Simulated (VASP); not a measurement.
Set up this calculation in VASP 6.6.1, as the native input.

* Task: single point
* Functional: PBE
* Potentials or basis: VASP PAW PBE potentials, release 64 (Li_sv, Be, B, O)
* Cutoff: 520 eV
* k mesh: 3 × 4 × 1
* Occupations: fermi-dirac, width 0.05 eV
* Spin: no spin polarisation
* Dipole correction: no
* Further INCAR settings: ALGO = Fast; EDIFF = 1e-07; NBANDS = 38

The structure of LiBeBO3 lies in POSCAR:

```
LiBeBO3
1.0
   -5.8072230000      0.0000000000      0.0000000000
   -1.8220290000      4.2868080000      0.0000000000
    0.0000000000      0.0000000000    -19.9694205700
Li Be B O
2 2 2 6
Direct
    0.7899564475      0.7708245856      0.5692663706
    0.0792125772      0.8172931934      0.4334601768
    0.5331084331      0.8954338519      0.4474333914
    0.3563301285      0.6667196198      0.5551402722
    0.6698583770      0.3335292833      0.4687850375
    0.1902233384      0.2098400488      0.5150807723
    0.7476182721      0.0199129515      0.4623236081
    0.1381271063      0.5425232481      0.5249346887
    0.6118844549      0.5674429552      0.4088581610
    0.2119378000      0.0240297676      0.5717121100
    0.2454313514      0.0681138507      0.4495807246
    0.6315940662      0.5203690018      0.5441915318
```

The cell was built by a generator and needn't be a form met in nature.

One way to write it, as run:

INCAR

```
ALGO = Fast ; EDIFF = 1E-7
ENCUT = 520 ; GGA = PE
ISIF = 2 ; ISMEAR = -1
LASPH = T ; LCHARG = T
LELF = T ; LREAL = F
LVHAR = T ; LWAVE = F
NBANDS = 38 ; NELM = 100
PREC = Accurate ; SIGMA = 0.05
```

KPOINTS

```
k-points
0
Gamma
  3 4 1
```

Potentials or basis: VASP PAW PBE potentials, release 64 (Li_sv, Be, B, O).

The run is started by

```sh
$ cat potpaw_PBE.64/Li_sv/POTCAR potpaw_PBE.64/Be/POTCAR potpaw_PBE.64/B/POTCAR potpaw_PBE.64/O/POTCAR > POTCAR
$ mpirun -np 1 vasp_std > vasp.out
```

It gave:

The largest force is 5.448 eV/Å and the band gap on the k mesh is 4.23 eV, indirect (least direct gap 4.38 eV).

It took 6.3 min on 1 thread of Intel(R) Xeon(R) Platinum 8488C (Sapphire Rapids), on a shared host, peak memory 0.64 GiB.
